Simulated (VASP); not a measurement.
# NaNbS3 (Pm-3m) in VASP: a series of runs

The runs below take NaNbS3 through single point, relaxation of cell and atoms, with PBEsol.

Program: VASP 6.6.1. These are calculated values, not measurements. Logs are shortened: lines on timing, memory, paths and dates and some standing lists are left out, and cuts for length are marked.

## 1. The cell of the first run

The structure is cubic, space group Pm-3m (No. 221). The conventional cell has a = 4.782 Å, b = 4.782 Å, c = 4.782 Å, α = 90.00°, β = 90.00°, γ = 90.00°. Within 4.4 Å of Na (site symmetry m-3m) lie 12 S at 3.38 Å and 8 Nb at 4.14 Å. Within 3.2 Å of Nb (site symmetry m-3m) lie 6 S at 2.39 Å. Within 3.2 Å of S (site symmetry 4/mmm) lie 2 Nb at 2.39 Å.

## 2. Single point, PBEsol

The input, INCAR:

```
  PREC = Accurate
  ENCUT = 520
  EDIFF = 1E-6
  ISMEAR = -1
  SIGMA = 0.02
  LREAL = F
  LASPH = T
  NELM = 60
  ALGO = Normal
  ISIF = 2
  LWAVE = F
  LCHARG = F
  GGA = PS
  NBANDS = 27
```

The input, KPOINTS:

```
regular mesh
0
Gamma
  4 4 4
```

The input, POSCAR:

```
NaNbS3
1.0
    4.7823279652      0.0000000000      0.0000000000
    0.0000000000      4.7823279652      0.0000000000
    0.0000000000      0.0000000000      4.7823279652
Na Nb S
1 1 3
Direct
    0.0000000000      0.0000000000      0.0000000000
    0.5000000000      0.5000000000      0.5000000000
    0.5000000000      0.5000000000      0.0000000000
    0.5000000000      0.0000000000      0.5000000000
    0.0000000000      0.5000000000      0.5000000000
```

Potentials or basis: VASP PAW PBE potentials, release 64 (Na_pv, Nb_sv, S).

The run is started by

```
$ cat potpaw_PBE.64/Na_pv/POTCAR potpaw_PBE.64/Nb_sv/POTCAR potpaw_PBE.64/S/POTCAR > POTCAR
$ mpirun -np 1 vasp_std > vasp.out
```

OUTCAR:

```text
PREC = Accurate
   ENCUT = 520
   EDIFF = 1E-6
   ISMEAR = -1
   LREAL = F
   LASPH = T
   NELM = 60
   ISIF = 2
   GGA = PS

 ion  position               nearest neighbor table
   1  0.000  0.000  0.000-
   2  0.500  0.500  0.500-   3 2.39   4 2.39   5 2.39   3 2.39   4 2.39   5 2.39
   3  0.500  0.500  0.000-   2 2.39   2 2.39
   4  0.500  0.000  0.500-   2 2.39   2 2.39
   5  0.000  0.500  0.500-   2 2.39   2 2.39

  LATTYP: Found a simple cubic cell.
 ALAT       =     4.7823279652

  Lattice vectors:

 A1 = (   4.7823279652,   0.0000000000,   0.0000000000)
 A2 = (   0.0000000000,   4.7823279652,   0.0000000000)
 A3 = (   0.0000000000,   0.0000000000,   4.7823279652)

Analysis of symmetry for initial positions (statically):
=====================================================================
 Subroutine PRICEL returns:
 Original cell was already a primitive cell.

 Routine SETGRP: Setting up the symmetry group for a
 simple cubic supercell.

 Subroutine GETGRP returns: Found 48 space group operations
 (whereof 48 operations were pure point group operations)
 out of a pool of 48 trial point group operations.

The static configuration has the point symmetry O_h .

Analysis of symmetry for dynamics (positions and initial velocities):
=====================================================================
 Subroutine PRICEL returns:
 Original cell was already a primitive cell.

 Routine SETGRP: Setting up the symmetry group for a
 simple cubic supercell.

 Subroutine GETGRP returns: Found 48 space group operations
 (whereof 48 operations were pure point group operations)
 out of a pool of 48 trial point group operations.

The dynamic configuration has the point symmetry O_h .

 Subroutine INISYM returns: Found 48 space group operations
 (whereof 48 operations are pure point group operations),
 and found     1 'primitive' translations

----------------------------------------------------------------------------------------

                                     Primitive cell

  volume of cell :     109.3750

  direct lattice vectors                    reciprocal lattice vectors
     4.782327965  0.000000000  0.000000000     0.209103183  0.000000000  0.000000000
     0.000000000  4.782327965  0.000000000     0.000000000  0.209103183  0.000000000
     0.000000000  0.000000000  4.782327965     0.000000000  0.000000000  0.209103183

  length of vectors
     4.782327965  4.782327965  4.782327965     0.209103183  0.209103183  0.209103183

  position of ions in fractional coordinates (direct lattice)
     0.000000000  0.000000000  0.000000000
     0.500000000  0.500000000  0.500000000
     0.500000000  0.500000000  0.000000000
     0.500000000  0.000000000  0.500000000
     0.000000000  0.500000000  0.500000000

  ion indices of the primitive-cell ions
   primitive index   ion index
                 1           1
                 2           2
                 3           3
                 4           4
                 5           5

----------------------------------------------------------------------------------------

 KPOINTS: regular mesh

Automatic generation of k-mesh.
 Grid dimensions read from file:
 generate k-points for:    4    4    4

 Generating k-lattice:

  Cartesian coordinates                     Fractional coordinates (reciprocal lattice)
     0.052275796  0.000000000  0.000000000     0.250000000  0.000000000  0.000000000
     0.000000000  0.052275796  0.000000000     0.000000000  0.250000000  0.000000000
     0.000000000  0.000000000  0.052275796     0.000000000  0.000000000  0.250000000

  Length of vectors
     0.052275796  0.052275796  0.052275796

  Shift w.r.t. Gamma in fractional coordinates (k-lattice)
     0.000000000  0.000000000  0.000000000

 Subroutine IBZKPT returns following result:
 ===========================================

 Found     10 irreducible k-points:

 Following reciprocal coordinates:
            Coordinates               Weight
  0.000000  0.000000  0.000000      1.000000
  0.250000  0.000000  0.000000      6.000000
  0.500000  0.000000  0.000000      3.000000
  0.250000  0.250000  0.000000     12.000000
  0.500000  0.250000  0.000000     12.000000
  0.500000  0.500000  0.000000      3.000000
  0.250000  0.250000  0.250000      8.000000
  0.500000  0.250000  0.250000     12.000000
  0.500000  0.500000  0.250000      6.000000
  0.500000  0.500000  0.500000      1.000000
   k-points           NKPTS =     10   k-points in BZ     NKDIM =     10   number of bands    NBANDS=     27
   number of dos      NEDOS =    301   number of ions     NIONS =      5
   total plane-waves  NPLWV =  46656
   dimension x,y,z NGX =    36 NGY =   36 NGZ =   36
   dimension x,y,z NGXF=    72 NGYF=   72 NGZF=   72
   ions per type =               1   1   3
   NGX,Y,Z   is equivalent  to a cutoff of  12.51, 12.51, 12.51 a.u.
   NGXF,Y,Z  is equivalent  to a cutoff of  25.03, 25.03, 25.03 a.u.
 SYSTEM =  unknown system
   PREC   = accura    normal or accurate (medium, high low for compatibility)
   ISTART =      0    job   : 0-new  1-cont  2-samecut
   ICHARG =      2    charge: 1-file 2-atom 10-const
   ISPIN  =      1    spin polarized calculation?
   LNONCOLLINEAR =      F non collinear calculations
   LSORBIT =      F    spin-orbit coupling
   LASPH  =      T    aspherical Exc in radial PAW
   ENCUT  =  520.0 eV  38.22 Ry    6.18 a.u.   8.89  8.89  8.89*2*pi/ulx,y,z
   NELM   =     60;   NELMIN=  2; NELMDL= -5     # of ELM steps
   EDIFF  = 0.1E-05   stopping-criterion for ELM
   LREAL  =      F    real-space projection
   EDIFFG = 0.1E-04   stopping-criterion for IOM
   NSW    =      0    number of steps for IOM
   IBRION =     -1    ionic relax: 0-MD 1-quasi-New 2-CG
   NFREE  =      0    steps in history (QN), initial steepest desc. (CG)
   ISIF   =      2    stress and relaxation
   ISYM   =      2    0-nonsym 1-usesym 2-fastsym
   POTIM  = 0.5000    time-step for ionic-motion
   TEBEG  =    0.0;   TEEND  =   0.0 temperature during run
   PSTRESS=    0.0 pullay stress
   NELECT =      38.0000    total number of electrons
   NUPDOWN=      -1.0000    fix difference up-down
   EMIN   =  10.00;   EMAX   =-10.00  energy-range for DOS
   EFERMI =   0.00;   METHOD = LEGACY
   ISMEAR =    -1;   SIGMA  =   0.02  broadening in eV -4-tet -1-fermi 0-gaus
   EFERMI_NEDOS =   21; number of points for ismear=-14 and -15
   IALGO  =     38    algorithm
   IMIX   =      4    mixing-type and parameters
     AMIX     =   0.40;   BMIX     =  1.00
     AMIX_MAG =   1.60;   BMIX_MAG =  1.00
  volume/ion in A,a.u.               =      21.88       147.62
  Fermi-wavevector in a.u.,A,eV,Ry     =   1.150880  2.174848 18.021251  1.324525
  Thomas-Fermi vector in A             =   2.287541
   LORBIT       =      0    0 simple, 1 ext, 2 COOP (PROOUT), +10 PAW based schemes
   GGA     = PS    functional components
   LHFCALC =     F    Hartree Fock is set to
   AEXX    =    0.0000 exact exchange contribution
   IVDW    =     0    specifies the selected vdW correction
   LEPSILON=     F    determine dielectric tensor
   LRPA    =     F    only Hartree local field effects (RPA)
 non-spin polarized calculation
  energy-cutoff  :      520.00
  volume of cell :      109.38
 maximum number of plane-waves:      3016
 NGX is ok and might be reduce to    36
   NGX = 17   NGY = 17   NGZ = 17

 number of electron      37.9999997 magnetization

 Free energy of the ion-electron system (eV)
  ---------------------------------------------------
  ext. energy  EPLUGINS =         0.00000000
  ---------------------------------------------------
  free energy    TOTEN  =       -29.78803588 eV

  energy without entropy =      -29.78803586  energy(sigma->0) =      -29.78803587

 E-fermi :   3.9345     XC(G=0):  -9.3496

 val. band max:        3.6078564613   @ k =   0.5000   0.2500   0.2500
 cond. band min:       4.2487082387   @ k =   0.5000   0.5000   0.0000
 fundamental gap:      0.6408517774
 Fermi energy:         3.9344604767

 k-point     1 :       0.0000    0.0000    0.0000
  band No.  band energies     occupation
      1     -51.5357      2.00000
      2     -27.6547      2.00000
      3     -27.6547      2.00000
      4     -27.6547      2.00000
      5     -19.6453      2.00000
      6     -19.6453      2.00000
[... 19 lines left out ...]
     26      10.1144      0.00000
     27      10.1144      0.00000

 k-point     2 :       0.2500    0.0000    0.0000
  band No.  band energies     occupation
      1     -51.5355      2.00000
      2     -27.6629      2.00000
      3     -27.6545      2.00000
      4     -27.6545      2.00000
      5     -19.6461      2.00000
      6     -19.6453      2.00000
[... 19 lines left out ...]
     26      10.2207      0.00000
     27      11.1535      0.00000

 k-point     3 :       0.5000    0.0000    0.0000
  band No.  band energies     occupation
      1     -51.5354      2.00000
      2     -27.6710      2.00000
      3     -27.6543      2.00000
      4     -27.6543      2.00000
      5     -19.6468      2.00000
      6     -19.6452      2.00000
[... 19 lines left out ...]
     26       9.4876      0.00000
     27      11.8166      0.00000

 k-point     4 :       0.2500    0.2500    0.0000
  band No.  band energies     occupation
      1     -51.5354      2.00000
      2     -27.6627      2.00000
      3     -27.6627      2.00000
      4     -27.6543      2.00000
      5     -19.6460      2.00000
      6     -19.6459      2.00000
[... 19 lines left out ...]
     26      11.0183      0.00000
     27      11.0389      0.00000

 k-point     5 :       0.5000    0.2500    0.0000
  band No.  band energies     occupation
      1     -51.5353      2.00000
      2     -27.6708      2.00000
      3     -27.6625      2.00000
      4     -27.6541      2.00000
      5     -19.6467      2.00000
      6     -19.6458      2.00000
[... 19 lines left out ...]
     26      10.4684      0.00000
     27      10.4741      0.00000

 k-point     6 :       0.5000    0.5000    0.0000
  band No.  band energies     occupation
      1     -51.5351      2.00000
      2     -27.6706      2.00000
      3     -27.6706      2.00000
      4     -27.6540      2.00000
      5     -19.6465      2.00000
      6     -19.6465      2.00000
[... 19 lines left out ...]
     26      11.3430      0.00000
     27      11.3430      0.00000

 k-point     7 :       0.2500    0.2500    0.2500
  band No.  band energies     occupation
      1     -51.5353      2.00000
      2     -27.6625      2.00000
      3     -27.6625      2.00000
      4     -27.6625      2.00000
      5     -19.6459      2.00000
      6     -19.6458      2.00000
[... 19 lines left out ...]
     26       9.9741      0.00000
     27      11.7054      0.00000

 k-point     8 :       0.5000    0.2500    0.2500
  band No.  band energies     occupation
      1     -51.5351      2.00000
      2     -27.6706      2.00000
      3     -27.6623      2.00000
      4     -27.6623      2.00000
      5     -19.6465      2.00000
      6     -19.6458      2.00000
[... 19 lines left out ...]
     26      10.9697      0.00000
     27      11.2984      0.00000

 k-point     9 :       0.5000    0.5000    0.2500
  band No.  band energies     occupation
      1     -51.5350      2.00000
      2     -27.6704      2.00000
      3     -27.6704      2.00000
      4     -27.6621      2.00000
      5     -19.6464      2.00000
      6     -19.6464      2.00000
[... 19 lines left out ...]
     26      11.3745      0.00000
     27      11.7104      0.00000

 k-point    10 :       0.5000    0.5000    0.5000
  band No.  band energies     occupation
      1     -51.5349      2.00000
      2     -27.6702      2.00000
      3     -27.6702      2.00000
      4     -27.6702      2.00000
      5     -19.6463      2.00000
      6     -19.6463      2.00000
[... 19 lines left out ...]
     26      10.6640      0.00000
     27      12.2596      0.00000

------------------------ aborting loop because EDIFF is reached ----------------------------------------

  FORCE on cell =-STRESS in cart. coord.  units (eV):
  Direction    XX          YY          ZZ          XY          YZ          ZX
  --------------------------------------------------------------------------------------
  -------------------------------------------------------------------------------------
  Total       -0.0824883     -0.0824883     -0.0824883      0.0000000     -0.0000000      0.0000000
  in kB       -1.2083288     -1.2083288     -1.2083288      0.0000000     -0.0000000      0.0000000
  external PRESSURE =      -1.2083288 kB  Pullay stress =       0.0000000 kB

 VOLUME and BASIS-vectors are now :
 -----------------------------------------------------------------------------
  energy-cutoff  :      520.00
  volume of cell :      109.38
      direct lattice vectors                 reciprocal lattice vectors
     4.782327965  0.000000000  0.000000000     0.209103183  0.000000000  0.000000000
     0.000000000  4.782327965  0.000000000     0.000000000  0.209103183  0.000000000
     0.000000000  0.000000000  4.782327965     0.000000000  0.000000000  0.209103183

 POSITION                                       TOTAL-FORCE (eV/Angst)
 -----------------------------------------------------------------------------------
      0.00000      0.00000      0.00000         0.000000      0.000000      0.000000
      2.39116      2.39116      2.39116         0.000000      0.000000      0.000000
      2.39116      2.39116      0.00000         0.000000      0.000000      0.000000
      2.39116      0.00000      2.39116         0.000000      0.000000      0.000000
      0.00000      2.39116      2.39116         0.000000      0.000000      0.000000
 -----------------------------------------------------------------------------------
    total drift:                                0.000000      0.000000      0.000000

  FREE ENERGIE OF THE ION-ELECTRON SYSTEM (eV)
  ---------------------------------------------------
  free  energy   TOTEN  =       -29.7880358776 eV

  energy  without entropy=      -29.7880358561  energy(sigma->0) =      -29.78803587
```

It took 27 s on 1 thread of Intel Xeon 8259CL, shared host; peak memory 0.21 GiB.

Results:

```yaml
Free_energy: -29.7880 eV
Pressure: -0.1 GPa
Band_gap_on_the_k_mesh: zero (bands 19 and 20 overlap by 0.87 eV)
```

Levels at points of the mesh, in eV from the Fermi level:
| k point | band 15 | band 16 | band 17 | band 18 | band 19 | band 20 | band 21 | band 22 | band 23 | band 24 |
| --- | --- | --- | --- | --- | --- | --- | --- | --- | --- | --- |
| (0.00, 0.00, 0.00) | -1.08 | -1.08 | -0.56 | -0.56 | -0.56 | -0.37 | -0.37 | -0.37 | 1.79 | 1.79 |
| (0.50, 0.00, 0.00) | -2.98 | -2.56 | -1.57 | -0.58 | -0.58 | -0.50 | 1.83 | 2.28 | 2.28 | 3.78 |
| (0.50, 0.50, 0.00) | -2.98 | -2.23 | -1.99 | -1.99 | 0.31 | 2.29 | 2.29 | 2.45 | 2.75 | 5.50 |
| (0.50, 0.50, 0.50) | -4.53 | -4.53 | 0.34 | 0.34 | 0.34 | 2.59 | 2.59 | 2.59 | 2.87 | 6.73 |

Caveat: the PAW data sets were made with another functional, which shifts forces and pressure a little.

## 3. Relaxation of cell and atoms, PBEsol

This run uses another cell than the first one, of 24.70 Å³/atom.

The input, INCAR:

```
SYSTEM = NaNbS3
PREC = Accurate
ENCUT = 600
EDIFF = 1E-7
ISMEAR = -1
SIGMA = 0.02
LREAL = .False.
LASPH = .True.
NELM = 80
ALGO = Normal
ISIF = 3
LWAVE = .False.
LCHARG = .False.
GGA = PS
IBRION = 2
NSW = 100
EDIFFG = -0.01
```

The input, KPOINTS:

```
regular mesh
0
Gamma
  4 4 4
  0 0 0
```

POSCAR: that of step 2 with these lines changed.

```diff
@@ -2,5 +2,5 @@
 1.0
-    4.7823279652      0.0000000000      0.0000000000
-    0.0000000000      4.7823279652      0.0000000000
-    0.0000000000      0.0000000000      4.7823279652
+    4.9797000000      0.0000000000      0.0000000000
+    0.0000000000      4.9797000000      0.0000000000
+    0.0000000000      0.0000000000      4.9797000000
 Na Nb S
```

Potentials or basis: VASP PAW PBE potentials, release 64 (Na_pv, Nb_sv, S).

The run is started by

```
$ cat potpaw_PBE.64/Na_pv/POTCAR potpaw_PBE.64/Nb_sv/POTCAR potpaw_PBE.64/S/POTCAR > POTCAR
$ mpirun -np 1 vasp_std > vasp.out
```

Run time: 1.9 min. Hardware: 1 thread of Intel Xeon 8259CL, shared host; peak memory 0.26 GiB.

The run converged. Its results:

| Quantity | Value |
| --- | --- |
| Free energy | -29.7907 eV |
| Relaxed volume | 21.85 Å³/atom |
| Relaxed cell | a = 4.781 Å, b = 4.781 Å, c = 4.781 Å, α = 90.00°, β = 90.00°, γ = 90.00° |
| Space group after relaxing (to 0.1 Å) | Pm-3m (No. 221) |
| Energy gained by relaxing | 79.5 meV/atom |
| Ionic steps | 3 |
| Pressure after relaxing | 0.0 GPa |
| Band gap on the k mesh | zero (bands 19 and 20 overlap by 0.88 eV) |

The path:
```csv
step,energy change (eV),largest force (eV/Å),pressure (GPa),volume (Å³)
1,0.0000,0.0000,-7.99,123.48
2,-0.2832,0.0000,5.95,102.75
3,-0.3973,0.0000,-0.02,109.26
```

Final structure:
```
Na Nb S
1.0
     4.78061    0.00000    0.00000
     0.00000    4.78061    0.00000
     0.00000    0.00000    4.78061
Na Nb S
1 1 3
Direct
  0.00000 0.00000 0.00000
  0.50000 0.50000 0.50000
  0.50000 0.50000 0.00000
  0.50000 0.00000 0.50000
  0.00000 0.50000 0.50000
```

Levels at points of the mesh, in eV from the Fermi level:
```csv
k point,band 17,band 18,band 19,band 20,band 21,band 22
"(0.00, 0.00, 0.00)",-0.56,-0.56,-0.56,-0.37,-0.37,-0.37
"(0.50, 0.00, 0.00)",-1.57,-0.58,-0.58,-0.51,1.83,2.28
"(0.50, 0.50, 0.00)",-1.99,-1.99,0.31,2.29,2.29,2.46
"(0.50, 0.50, 0.50)",0.34,0.34,0.34,2.60,2.60,2.60
```

Caveat: the PAW data sets were made with another functional, which shifts forces and pressure a little.

The gap in the log of VASP goes by the Fermi energy; the results here count the filled bands.